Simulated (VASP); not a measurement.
# NaCoS3 (Pm-3m) in VASP: a series of runs

Runs on NaCoS3. Level: PBE. Tasks: single point, relaxation of cell and atoms.

Everything below comes from runs of VASP 6.6.1. Logs are shortened: lines on timing, memory, paths and dates and some standing lists are left out, and cuts for length are marked.

## Step 1: The crystal as given

The structure is cubic, space group Pm-3m (No. 221). The conventional cell has a = 4.531 Å, b = 4.531 Å, c = 4.531 Å, α = 90.00°, β = 90.00°, γ = 90.00°. Na (site symmetry m-3m) is surrounded by 12 S at 3.20 Å. Co (site symmetry m-3m) is surrounded by 6 S at 2.27 Å. S (site symmetry 4/mmm) has 2 Co at 2.27 Å as nearest neighbours.

The cell was built by a generator and needn't be a form met in nature.

## Step 2: Single point, PBE

INCAR

```
SYSTEM = NaCoS3
PREC = Accurate
ENCUT = 520
EDIFF = 1E-7
ISMEAR = -1
SIGMA = 0.02
LREAL = .False.
LASPH = .True.
NELM = 80
ALGO = Normal
ISIF = 2
LWAVE = .False.
LCHARG = .False.
GGA = PE
NBANDS = 25
```

KPOINTS

```
regular mesh
0
Gamma
  4 4 4
  0 0 0
```

POSCAR

```
NaCoS3
1.0
    4.5311294296      0.0000000000      0.0000000000
    0.0000000000      4.5311294296      0.0000000000
    0.0000000000      0.0000000000      4.5311294296
Na Co S
1 1 3
Direct
    0.0000000000      0.0000000000      0.0000000000
    0.5000000000      0.5000000000      0.5000000000
    0.5000000000      0.5000000000      0.0000000000
    0.5000000000      0.0000000000      0.5000000000
    0.0000000000      0.5000000000      0.5000000000
```

Potentials or basis: VASP PAW PBE potentials, release 64 (Na_pv, Co, S).

On the command line:

```
$ cat potpaw_PBE.64/Na_pv/POTCAR potpaw_PBE.64/Co/POTCAR potpaw_PBE.64/S/POTCAR > POTCAR
$ mpirun -np 1 vasp_std > vasp.out
```

OUTCAR:

```text
SYSTEM = NaCoS3
   PREC = Accurate
   ENCUT = 520
   EDIFF = 1E-7
   ISMEAR = -1
   LREAL = .False.
   LASPH = .True.
   NELM = 80
   ISIF = 2
   GGA = PE

 ion  position               nearest neighbor table
   1  0.000  0.000  0.000-
   2  0.500  0.500  0.500-   3 2.27   4 2.27   5 2.27   3 2.27   4 2.27   5 2.27
   3  0.500  0.500  0.000-   2 2.27   2 2.27
   4  0.500  0.000  0.500-   2 2.27   2 2.27
   5  0.000  0.500  0.500-   2 2.27   2 2.27

  LATTYP: Found a simple cubic cell.
 ALAT       =     4.5311294296

  Lattice vectors:

 A1 = (   4.5311294296,   0.0000000000,   0.0000000000)
 A2 = (   0.0000000000,   4.5311294296,   0.0000000000)
 A3 = (   0.0000000000,   0.0000000000,   4.5311294296)

Analysis of symmetry for initial positions (statically):
=====================================================================
 Subroutine PRICEL returns:
 Original cell was already a primitive cell.

 Routine SETGRP: Setting up the symmetry group for a
 simple cubic supercell.

 Subroutine GETGRP returns: Found 48 space group operations
 (whereof 48 operations were pure point group operations)
 out of a pool of 48 trial point group operations.

The static configuration has the point symmetry O_h .

Analysis of symmetry for dynamics (positions and initial velocities):
=====================================================================
 Subroutine PRICEL returns:
 Original cell was already a primitive cell.

 Routine SETGRP: Setting up the symmetry group for a
 simple cubic supercell.

 Subroutine GETGRP returns: Found 48 space group operations
 (whereof 48 operations were pure point group operations)
 out of a pool of 48 trial point group operations.

The dynamic configuration has the point symmetry O_h .

 Subroutine INISYM returns: Found 48 space group operations
 (whereof 48 operations are pure point group operations),
 and found     1 'primitive' translations

----------------------------------------------------------------------------------------

                                     Primitive cell

  volume of cell :      93.0292

  direct lattice vectors                    reciprocal lattice vectors
[... 73 lines left out ...]
   LNONCOLLINEAR =      F non collinear calculations
   LSORBIT =      F    spin-orbit coupling
   LASPH  =      T    aspherical Exc in radial PAW
   ENCUT  =  520.0 eV  38.22 Ry    6.18 a.u.   8.42  8.42  8.42*2*pi/ulx,y,z
   NELM   =     80;   NELMIN=  2; NELMDL= -5     # of ELM steps
   EDIFF  = 0.1E-06   stopping-criterion for ELM
   LREAL  =      F    real-space projection
   EDIFFG = 0.1E-05   stopping-criterion for IOM
   NSW    =      0    number of steps for IOM
   IBRION =     -1    ionic relax: 0-MD 1-quasi-New 2-CG
   NFREE  =      0    steps in history (QN), initial steepest desc. (CG)
   ISIF   =      2    stress and relaxation
   ISYM   =      2    0-nonsym 1-usesym 2-fastsym
   POTIM  = 0.5000    time-step for ionic-motion
   TEBEG  =    0.0;   TEEND  =   0.0 temperature during run
   PSTRESS=    0.0 pullay stress
   NELECT =      34.0000    total number of electrons
   NUPDOWN=      -1.0000    fix difference up-down
   EMIN   =  10.00;   EMAX   =-10.00  energy-range for DOS
   EFERMI =   0.00;   METHOD = LEGACY
   ISMEAR =    -1;   SIGMA  =   0.02  broadening in eV -4-tet -1-fermi 0-gaus
   EFERMI_NEDOS =   21; number of points for ismear=-14 and -15
   IALGO  =     38    algorithm
   IMIX   =      4    mixing-type and parameters
     AMIX     =   0.40;   BMIX     =  1.00
     AMIX_MAG =   1.60;   BMIX_MAG =  1.00
  volume/ion in A,a.u.               =      18.61       125.56
  Fermi-wavevector in a.u.,A,eV,Ry     =   1.170473  2.211873 18.640072  1.370007
  Thomas-Fermi vector in A             =   2.306931
   LORBIT       =      0    0 simple, 1 ext, 2 COOP (PROOUT), +10 PAW based schemes
   GGA     = PE    functional components
   LHFCALC =     F    Hartree Fock is set to
   AEXX    =    0.0000 exact exchange contribution
   IVDW    =     0    specifies the selected vdW correction
   LEPSILON=     F    determine dielectric tensor
   LRPA    =     F    only Hartree local field effects (RPA)
 non-spin polarized calculation
  energy-cutoff  :      520.00
  volume of cell :       93.03
 maximum number of plane-waves:      2522
 NGX is ok and might be reduce to    36
   NGX = 17   NGY = 17   NGZ = 17

 number of electron      33.9999974 magnetization

 Free energy of the ion-electron system (eV)
  ---------------------------------------------------
  ext. energy  EPLUGINS =         0.00000000
  ---------------------------------------------------
  free energy    TOTEN  =       -20.79503976 eV

  energy without entropy =      -20.78159184  energy(sigma->0) =      -20.78831580

 E-fermi :   4.0559     XC(G=0):  -9.6750

 val. band max:        4.0398974156   @ k =   0.0000   0.0000   0.0000
 cond. band min:       4.0688735978   @ k =   0.2500   0.0000   0.0000
 fundamental gap:      0.0289761822
 Fermi energy:         4.0559149918

 k-point     1 :       0.0000    0.0000    0.0000
  band No.  band energies     occupation
      1     -19.1979      2.00000
      2     -19.1979      2.00000
      3     -19.1979      2.00000
      4      -9.8648      2.00000
      5      -7.4536      2.00000
      6      -7.4536      2.00000
[... 269 lines left out ...]
     24      11.2006      0.00000
     25      14.4752      0.00000

------------------------ aborting loop because EDIFF is reached ----------------------------------------

  FORCE on cell =-STRESS in cart. coord.  units (eV):
  Direction    XX          YY          ZZ          XY          YZ          ZX
  --------------------------------------------------------------------------------------
  -------------------------------------------------------------------------------------
  Total       -0.0657734     -0.0657734     -0.0657734     -0.0000000     -0.0000000      0.0000000
  in kB       -1.1327699     -1.1327699     -1.1327699     -0.0000000     -0.0000000      0.0000000
  external PRESSURE =      -1.1327699 kB  Pullay stress =       0.0000000 kB

 VOLUME and BASIS-vectors are now :
 -----------------------------------------------------------------------------
  energy-cutoff  :      520.00
  volume of cell :       93.03
      direct lattice vectors                 reciprocal lattice vectors
     4.531129430  0.000000000  0.000000000     0.220695528  0.000000000  0.000000000
     0.000000000  4.531129430  0.000000000     0.000000000  0.220695528  0.000000000
     0.000000000  0.000000000  4.531129430     0.000000000  0.000000000  0.220695528

 POSITION                                       TOTAL-FORCE (eV/Angst)
 -----------------------------------------------------------------------------------
      0.00000      0.00000      0.00000         0.000000      0.000000      0.000000
      2.26556      2.26556      2.26556         0.000000      0.000000      0.000000
      2.26556      2.26556      0.00000         0.000000      0.000000      0.000000
      2.26556      0.00000      2.26556         0.000000      0.000000      0.000000
      0.00000      2.26556      2.26556         0.000000      0.000000      0.000000
 -----------------------------------------------------------------------------------
    total drift:                                0.000000      0.000000      0.000000

  FREE ENERGIE OF THE ION-ELECTRON SYSTEM (eV)
  ---------------------------------------------------
  free  energy   TOTEN  =       -20.7950397611 eV

  energy  without entropy=      -20.7815918424  energy(sigma->0) =      -20.78831580
```

Run time: 16 s. Hardware: 1 thread of Intel Xeon 6975P-C (Granite Rapids), shared host; peak memory 0.2 GiB.

Results:

```yaml
Free_energy: -20.7950 eV
Pressure: -0.1 GPa
Band_gap_on_the_k_mesh: none (metal or under the smearing width)
```

Levels at points of the mesh, in eV from the Fermi level:
| k point | band 14 | band 15 | band 16 | band 17 | band 18 | band 19 | band 20 | band 21 |
| --- | --- | --- | --- | --- | --- | --- | --- | --- |
| (0.00, 0.00, 0.00) | -0.90 | -0.85 | -0.85 | -0.85 | -0.02 | -0.02 | -0.02 | 2.49 |
| (0.50, 0.00, 0.00) | -1.52 | -0.89 | -0.30 | -0.30 | 0.05 | 0.05 | 0.58 | 5.68 |
| (0.50, 0.50, 0.00) | -1.91 | -0.42 | -0.32 | 0.08 | 0.08 | 0.75 | 3.50 | 6.26 |
| (0.50, 0.50, 0.50) | -0.35 | -0.35 | 0.79 | 0.79 | 0.79 | 3.21 | 3.55 | 3.55 |

Caveat: the run has no spin polarisation. Spin polarisation is off, so any magnetic state and its effect on volume and gap are missing.

## Step 3: Relaxation of cell and atoms, PBE

This run uses another cell than the first one, of 21.87 Å³/atom, 1.175 times its volume.

INCAR

```
SYSTEM = NaCoS3
PREC = Accurate
ENCUT = 600
EDIFF = 1E-6
ISMEAR = -1
SIGMA = 0.02
LREAL = .FALSE.
LASPH = .TRUE.
NELM = 80
ALGO = Normal
ISIF = 3
LWAVE = .FALSE.
LCHARG = .FALSE.
GGA = PE
IBRION = 2
NSW = 100
EDIFFG = -0.01
```

KPOINTS

```
Automatic mesh
0
G
  4 4 4
  0 0 0
```

POSCAR: that of step 2 with these lines changed.

```diff
@@ -2,5 +2,5 @@
 1.0
-    4.5311294296      0.0000000000      0.0000000000
-    0.0000000000      4.5311294296      0.0000000000
-    0.0000000000      0.0000000000      4.5311294296
+    4.7817000000      0.0000000000      0.0000000000
+    0.0000000000      4.7817000000      0.0000000000
+    0.0000000000      0.0000000000      4.7817000000
 Na Co S
```

Potentials or basis: VASP PAW PBE potentials, release 64 (Na_pv, Co, S).

On the command line:

```
$ cat potpaw_PBE.64/Na_pv/POTCAR potpaw_PBE.64/Co/POTCAR potpaw_PBE.64/S/POTCAR > POTCAR
$ mpirun -np 1 vasp_std > vasp.out
```

OUTCAR:

```text
SYSTEM = NaCoS3
   PREC = Accurate
   ENCUT = 600
   EDIFF = 1E-6
   ISMEAR = -1
   LREAL = .FALSE.
   LASPH = .TRUE.
   NELM = 80
   ISIF = 3
   GGA = PE
   IBRION = 2
   NSW = 100
   EDIFFG = -0.01

 ion  position               nearest neighbor table
   1  0.000  0.000  0.000-
   2  0.500  0.500  0.500-   3 2.39   4 2.39   5 2.39   3 2.39   4 2.39   5 2.39
   3  0.500  0.500  0.000-   2 2.39   2 2.39
   4  0.500  0.000  0.500-   2 2.39   2 2.39
   5  0.000  0.500  0.500-   2 2.39   2 2.39

  LATTYP: Found a simple cubic cell.
 ALAT       =     4.7817000000

  Lattice vectors:

 A1 = (   4.7817000000,   0.0000000000,   0.0000000000)
 A2 = (   0.0000000000,   4.7817000000,   0.0000000000)
 A3 = (   0.0000000000,   0.0000000000,   4.7817000000)

Analysis of symmetry for initial positions (statically):
=====================================================================
 Subroutine PRICEL returns:
 Original cell was already a primitive cell.

 Routine SETGRP: Setting up the symmetry group for a
 simple cubic supercell.

 Subroutine GETGRP returns: Found 48 space group operations
 (whereof 48 operations were pure point group operations)
 out of a pool of 48 trial point group operations.

The static configuration has the point symmetry O_h .

Analysis of symmetry for dynamics (positions and initial velocities):
[... 138 lines left out ...]
 NGX is ok and might be reduce to    40
   NGX = 19   NGY = 19   NGZ = 19

--------------------------------------- Ionic step        1  -------------------------------------------

 number of electron      33.9999991 magnetization

 Free energy of the ion-electron system (eV)
  ---------------------------------------------------
  ext. energy  EPLUGINS =         0.00000000
  ---------------------------------------------------
  free energy    TOTEN  =       -20.32701274 eV

  energy without entropy =      -20.31244062  energy(sigma->0) =      -20.31972668

 E-fermi :   2.4967     XC(G=0):  -8.9569

 val. band max:        2.4576799668   @ k =   0.0000   0.0000   0.0000
 cond. band min:       2.5033872100   @ k =   0.2500   0.0000   0.0000
 fundamental gap:      0.0457072432
 Fermi energy:         2.4967288935

 k-point     1 :       0.0000    0.0000    0.0000
  band No.  band energies     occupation
      1     -20.7876      2.00000
      2     -20.7876      2.00000
      3     -20.7876      2.00000
      4     -10.4522      2.00000
      5      -8.6651      2.00000
      6      -8.6651      2.00000
[... 345 lines left out ...]
--------------------------------------- Ionic step        4  -------------------------------------------

 number of electron      34.0000010 magnetization

 Free energy of the ion-electron system (eV)
  ---------------------------------------------------
  ext. energy  EPLUGINS =         0.00000000
  ---------------------------------------------------
  free energy    TOTEN  =       -20.79699516 eV

  energy without entropy =      -20.78354761  energy(sigma->0) =      -20.79027139

 E-fermi :   4.0630     XC(G=0):  -9.6782

 val. band max:        4.0470978057   @ k =   0.0000   0.0000   0.0000
 cond. band min:       4.0760016421   @ k =   0.2500   0.0000   0.0000
 fundamental gap:      0.0289038364
 Fermi energy:         4.0630227850

 k-point     1 :       0.0000    0.0000    0.0000
  band No.  band energies     occupation
      1     -19.1914      2.00000
      2     -19.1914      2.00000
      3     -19.1914      2.00000
      4      -9.8622      2.00000
      5      -7.4481      2.00000
      6      -7.4481      2.00000
[... 261 lines left out ...]
  FREE ENERGIE OF THE ION-ELECTRON SYSTEM (eV)
  ---------------------------------------------------
  free  energy   TOTEN  =       -20.7969951644 eV

  energy  without entropy=      -20.7835476129  energy(sigma->0) =      -20.79027139

 reached required accuracy - stopping structural energy minimisation
```

OSZICAR:

```text
N       E                     dE             d eps       ncg     rms          rms(c)
DAV:   1     0.293746869671E+03    0.29375E+03   -0.16825E+04   420   0.177E+03
DAV:   2     0.144888390954E+02   -0.27926E+03   -0.26962E+03   430   0.399E+02
DAV:   3    -0.241840577085E+02   -0.38673E+02   -0.35030E+02   537   0.142E+02
[... 46 lines left out ...]
DAV:   3    -0.207974092320E+02    0.12477E+00   -0.20658E-01   469   0.798E+00    0.133E-01
DAV:   4    -0.207970886364E+02    0.32060E-03   -0.70297E-03   441   0.524E-01    0.118E-01
DAV:   5    -0.207970103249E+02    0.78312E-04   -0.14835E-04   571   0.173E-01    0.413E-02
DAV:   6    -0.207969958890E+02    0.14436E-04   -0.18656E-05   482   0.323E-02    0.740E-03
DAV:   7    -0.207969951644E+02    0.72464E-06   -0.13804E-06   225   0.137E-02
   4 F= -.20796995E+02 E0= -.20790271E+02  d E =-.469982E+00
```

CONTCAR:

```text
NaCoS3
   1.00000000000000
     4.5300729829935014   -0.0000000000000000    0.0000000000000000
    -0.0000000000000000    4.5300729829935014   -0.0000000000000000
     0.0000000000000000   -0.0000000000000000    4.5300729829935014
  Na              Co              S
     1     1     3
Direct
     0.0000000000000000    0.0000000000000000    0.0000000000000000
     0.5000000000000000    0.5000000000000000    0.5000000000000000
     0.5000000000000000    0.5000000000000000    0.0000000000000000
     0.5000000000000000    0.0000000000000000    0.5000000000000000
     0.0000000000000000    0.5000000000000000    0.5000000000000000

  0.00000000E+00  0.00000000E+00  0.00000000E+00
  0.00000000E+00  0.00000000E+00  0.00000000E+00
  0.00000000E+00  0.00000000E+00  0.00000000E+00
  0.00000000E+00  0.00000000E+00  0.00000000E+00
  0.00000000E+00  0.00000000E+00  0.00000000E+00
```

It took 55 s on 1 thread of Intel Xeon 6975P-C (Granite Rapids), shared host; peak memory 0.26 GiB.

Results:

| Quantity | Value |
| --- | --- |
| Free energy | -20.7970 eV |
| Relaxed volume | 18.59 Å³/atom |
| Relaxed cell | a = 4.530 Å, b = 4.530 Å, c = 4.530 Å, α = 90.00°, β = 90.00°, γ = 90.00° |
| Space group after relaxing (to 0.05 Å) | Pm-3m (No. 221) |
| Energy gained by relaxing | 94.0 meV/atom |
| Ionic steps | 4 |
| Pressure after relaxing | -0.1 GPa |
| Band gap on the k mesh | none (metal or under the smearing width) |

The path:
```tsv
step	energy change (eV)	largest force (eV/Å)	pressure (GPa)	volume (Å³)
1	0.0000	0.0000	-7.76	109.33
2	-0.4694	0.0000	-0.57	93.42
3	-0.4698	0.0000	0.23	92.65
4	-0.4700	0.0000	-0.08	92.96
```

Final structure:
```
CELL_PARAMETERS angstrom
4.53007 0.00000 0.00000
0.00000 4.53007 0.00000
0.00000 0.00000 4.53007
ATOMIC_POSITIONS crystal
Na 0.00000 0.00000 0.00000
Co 0.50000 0.50000 0.50000
S 0.50000 0.50000 0.00000
S 0.50000 0.00000 0.50000
S 0.00000 0.50000 0.50000
```

Caveat: the run has no spin polarisation. With open d or f shells a metallic result of PBE can be an artefact of self-interaction; +U or a hybrid may open a gap.
